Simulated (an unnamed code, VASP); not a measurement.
**Mo2N: VASP beside the unnamed code**

Wanted: the spread between two codes on one cell, functional and k mesh. The cell is taken from a series of runs on this material, whose earlier steps may have relaxed, scaled, displaced or heated it; both programs get it as it stands.

Program: the unnamed code. Level of theory: plane waves, with VASP 6.6.1 beside it; PBE. Results are calculated unless marked as measured.

## Step 1: Set-up

The cell holds 3 atoms: 1 N and 2 Mo. Its edges and angles: a = 2.801 Å, b = 2.864 Å, c = 28.600 Å, α = 90.0°, β = 90.0°, γ = 119.3°. Vacuum lies along c.

## Step 2: unnamed code: zone-centre phonons, PBE

The unnamed code runs on its PAW soft_1 files.

Second derivatives magnify differences that forces hide, and they need a tight electronic threshold.

Input file input.yaml:

```yaml
crystal:
  lattice:
    - [2.8011454422, 0.0, 0.0]
    - [-1.4005727211, 2.498639006, 0.0]
    - [0.0, 0.0, 28.6]
  atoms:
    - { symbol: "N", position: [0.0, 0.0, 0.3496503497] }
    - { symbol: Mo, position: [0.3267730687, 0.6535461375, 0.3965947823] }
    - { symbol: Mo, position: [0.6732269313, 0.3464538625, 0.302705917] }
  periodic: [true, true, false]
kpoints:
  mp_grid: { grid: [18, 18, 1] }
hamiltonian:
  xc: pbe
  pseudopotentials: { kind: paw, paw: { folder: soft_1 } }
scf:
  occupations: { method: methfessel_paxton, width: 0.2 }
output:
  eigenvalues: true
phonons:
  method: dfpt
```

On the command line:

```bash
$ dft run input.yaml --threads 4 --pin off --max-ram 16384MiB --backend cpu --events-out ev --progress --plain --runs-dir out
```

Numbers of over 12 decimals in the logs are rounded to 6 here.

Output:

```text
Warning: crystal.symmetry: narrowed to the stabiliser of the run's FFT grids — unitary ops 4 → 2. A phonons.method: dfpt run fills in the rows of the dynamical matrix that it does not solve by its symmetry operations, which is exact only for operations that map its FFT grids onto themselves: filled in by any other, the frequencies could depend on the order in which like atoms are typed, or, by more than the grids' own error, on where the crystal sits among the grids' points. Excluded: 2 operations. The run can therefore solve more perturbations, solve them on more k-points, or both, and cost more. [rest of the remark cut]
Engine: dft, aarch64-unknown-linux-gnu
Pseudopotentials: kind: paw
Pseudopotential: N, paw, valence charge 5, recommended cutoff 420 eV (normal), soft_1/N.paw
Pseudopotential: Mo, paw, valence charge 14, recommended cutoff 420 eV (normal), soft_1/Mo.paw
Functional definition: PBE
  parameter kappa = 0.804
  parameter beta = 0.066725
  exchange = pbe_x(kappa = kappa, mu = beta*pi^2/3)
  correlation = pbe_c(beta = beta)
Crystal: 3 atoms, lattice volume = 200.173 Å³
Basis set: ecut = 420 eV, 3931 PW (Γ), exchange–correlation on 40×40×384 points (8 copies of the dense FFT grid, shifted against one another)
Bands: 21, of which v1, the nominal top of the filled ones, is band 17 counted from 1 (16 counted from 0)
Symmetry: 4 space group operations
k-points: 91 of 324 (irreducible under 2 space group operations, time reversal used)
Non-local potential: N, projectors of the file, l = 0: 2, l = 1: 2, l = 2: 1
Non-local potential: Mo, projectors of the file, l = 0: 3, l = 1: 2, l = 2: 2, l = 3: 1
PAW form: soft (Blöchl's): semilocal exchange-correlation on the pseudo side does not see the compensation charge
PAW one-centre angular grid: N, 110 points (default); XC on 64 Gauss nodes
PAW one-centre angular grid: Mo, 590 points (default); XC on 64 Gauss nodes
Initial density: superposition of atomic densities (neutral atoms: chi_scale 0, normalization atom)
Initial wavefunctions: pseudopotential atomic-orbital guess
Functional: x = pbe(κ = 0.804, μ = 0.219515), c = pbe(β = 0.066725)
SCF iter   1: F=—  HF=-10297.630229 eV  |F-HF|=—  |Δ(HF+E_count)|=         —  Δρ=7.61e-2  dr2=1.60e1  ethr=3.10e-3  ⟨swp⟩=12.4  Hψ=34009  notcnv=0
automatic band count: the SCF goes on with 25 bands, as 21 were too few: they end inside the smearing window of the response
preconditioner: auto → LDOS  [metal: Δε(μ)=0.010 eV  Ē_g=9.816 eV  σ=0.200 eV  W_gap=0.04  n_scr=18 (ndim 8)  ℏωp=10.8 eV  f_vac=0.736  D(μ)=2.14/eV (n_scr^D=12)  β→1.0]
SCF iter   2: F=—  HF=-10294.874041 eV  |F-HF|=—  |Δ(HF+E_count)|=    2.76e0  S|Δr|=    0.00e0  Δρ=5.13e-2  dr2=5.21e0  ethr=3.10e-3  ⟨swp⟩=5.2  Hψ=7923  notcnv=0  defer=174
SCF iter   3: F=—  HF=-10293.908231 eV  |F-HF|=—  |Δ(HF+E_count)|=   9.66e-1  S|Δr|=    0.00e0  Δρ=7.48e-3  dr2=1.51e-1  ethr=3.10e-3  ⟨swp⟩=3.7  Hψ=6173  notcnv=0  defer=155
SCF iter   4: F=—  HF=-10293.884665 eV  |F-HF|=—  |Δ(HF+E_count)|=   2.36e-2  S|Δr|=    0.00e0  Δρ=1.59e-3  dr2=3.56e-3  ethr=4.56e-4  ⟨swp⟩=3.6  Hψ=5570  notcnv=0  defer=155
SCF iter   5: F=—  HF=-10293.883855 eV  |F-HF|=—  |Δ(HF+E_count)|=   8.10e-4  S|Δr|=    0.00e0  Δρ=4.65e-4  dr2=3.92e-4  ethr=1.08e-5  ⟨swp⟩=4.2  Hψ=5316  notcnv=0  defer=155
SCF iter   6: F=—  HF=-10293.883962 eV  |F-HF|=—  |Δ(HF+E_count)|=   1.07e-4  S|Δr|=    0.00e0  Δρ=1.56e-4  dr2=7.34e-5  ethr=1.19e-6  ⟨swp⟩=3.7  Hψ=4749  notcnv=0  defer=155
SCF iter   7: F=—  HF=-10293.883968 eV  |F-HF|=—  |Δ(HF+E_count)|=   5.42e-6  S|Δr|=    0.00e0  Δρ=4.39e-5  dr2=1.01e-5  ethr=2.22e-7  ⟨swp⟩=3.7  Hψ=4626  notcnv=0  defer=155
SCF iter   8: F=—  HF=-10293.883969 eV  |F-HF|=—  |Δ(HF+E_count)|=   1.19e-6  S|Δr|=    0.00e0  Δρ=1.27e-5  dr2=5.85e-7  ethr=3.06e-8  ⟨swp⟩=3.4  Hψ=3788  notcnv=0  defer=155
SCF iter   9: F=—  HF=-10293.884114 eV  |F-HF|=—  |Δ(HF+E_count)|=   1.46e-4  S|Δr|=    0.00e0  Δρ=2.90e-6  dr2=3.02e-8  ethr=1.77e-9  ⟨swp⟩=3.7  Hψ=4801  notcnv=0  defer=156
SCF iter  10: F=—  HF=-10293.884114 eV  |F-HF|=—  |Δ(HF+E_count)|=   9.29e-9  S|Δr|=    0.00e0  Δρ=9.35e-7  dr2=3.68e-9  ethr=9.15e-11  ⟨swp⟩=3.7  Hψ=4593  notcnv=0  defer=156
SCF iter  11: F=—  HF=-10293.884114 eV  |F-HF|=—  |Δ(HF+E_count)|=   1.43e-8  S|Δr|=    0.00e0  Δρ=4.09e-7  dr2=2.19e-10  ethr=1.11e-11  ⟨swp⟩=3.8  Hψ=4015  notcnv=0  defer=156
SCF iter  12: F=-10293.884114 eV  HF=-10293.884114 eV  |F-HF|=3.11e-10  |Δ(HF+E_count)|=   1.26e-9  S|Δr|=    0.00e0  Δρ=6.26e-8  dr2=7.30e-12  ethr=1.00e-12  ⟨swp⟩=23.7  Hψ=23978  notcnv=0
SCF 1 converged in 12 iterations: F = -10293.884114 eV  dr2 = 7.30e-12
  greatest PAW one-centre occupation: 0.999 electrons in one spin orbital (limit 2), on the Mo atom at site 2 (counted from 0), in its partial waves of l = 0
DFPT response loops at Γ: preconditioner auto → none (partly filled bands, converged f_vac=0.745); β = 0.50; Broyden in place of MSR1
SCF converged after 12 iterations
Stability not checked: this state was not tested for a lower state beside it, because cold or Methfessel-Paxton smearing, or corrected tetrahedra, fill the levels in a way that the test cannot read (fill_not_monotonic; see scf.lower_state_search)
Free energy (F): -10293.884114 eV
Harris-Foulkes:  -10293.884114 eV  (|F-HF|=3.11e-10)
Internal energy: -10293.882260 eV  (E = F + TS)
E sigma→0 (E₀):  -10293.883651 eV
Entropy (-TS):   -0.001855 eV (-0.618 meV/atom)
Fermi energy:    -4.987981 eV
--- Per-component energies (eV) ---
  E_band       = -927.470922
  E_kinetic    = 970.115578
  E_local      = -81045.530798  (includes V_loc(G=0)·N_el)
  E_nonlocal   = 333.085203
  E_hartree    = 39832.450320
  E_xc         = -408.924107
  E_vxc        = -510.833387  (∫ρ·V_xc dr)
  E_paw        = -6551.577687  (= ΣΔE_a)
  E_vpaw       = -339.209035  (= ΣTr[D̂ρ^β])
  E_aug_tail   = 0.000988  (compensation charges beyond the density's cutoff)
  E_ewald      = 36576.498243
  E_smearing   = -0.001855  (= −TS)
  E_closure    = 0.000000  (closes the sum)
  Σ components = -10293.884114   (vs F -10293.884114, Δ=0.00e0)
--- Band table (eV; the first three rows and the last of 91) ---
  k-point 0: bands = [... 13 lower, -6.5453, -6.0799, -5.9764, -5.8624, -5.1813, -4.7401, -4.4277, -4.3460, ... 4 higher]
  k-point 1: bands = [... 13 lower, -6.7335, -6.0223, -5.9431, -5.8878, -5.2577, -4.9486, -4.5482, -4.0475, ... 4 higher]
  k-point 2: bands = [... 13 lower, -7.1212, -6.2727, -5.9253, -5.6274, -5.1884, -4.9863, -4.6842, -3.8194, ... 4 higher]
  k-point 90: bands = [... 13 lower, -6.9623, -6.5490, -6.0721, -4.7977, -3.7413, -3.3790, -2.3883, -2.0508, ... 4 higher]
  ° read free of the cell's end (the report's vacuum.weakly_bound_levels)
--- Phonons (Γ-DFPT): 9 representative perturbations + reference, on 91 of 324 k-points (Σ response iterations 46) ---
  ASR residual: 8.366e-5 → 0.000e0 eV/Å²; symmetrization residual: 8.544e-6 eV/Å²
  The last average, over the group as it would stand without the narrowing to the FFT grids, took up to 1.591e-6 eV/Å² of the zone centre's force constants
  ASR residual per site (eV/Å²): 8.37e-5 3.55e-5 3.44e-5
  Γ frequencies (cm⁻¹): 0.00 0.00 0.00 108.00 127.40 128.76 190.90 272.25 609.21
  non-analytic LO–TO correction: not included (Born effective charges unavailable; polar crystals: no LO–TO splitting at Γ)
```

The job ended after 2.1 min (4 threads of Arm Neoverse V1, shared host; peak memory 1.4 GiB).

[end of part 1 of 2]

[Lines on the potential files, build, host, timing and source positions are cut from VASP's logs without a mark.]

[Logs are printed without paths, hosts, clocks, repeated set-up lines and the standing remarks that a program may print on its own settings, such as how far it seeks lower states.]

[Hosts, paths, dates, database ids (printed as entryN), source tags and the programs' standing remarks are cut or masked in the printed files.]

[VASP runs that did not converge can be left out without a line of their own.]
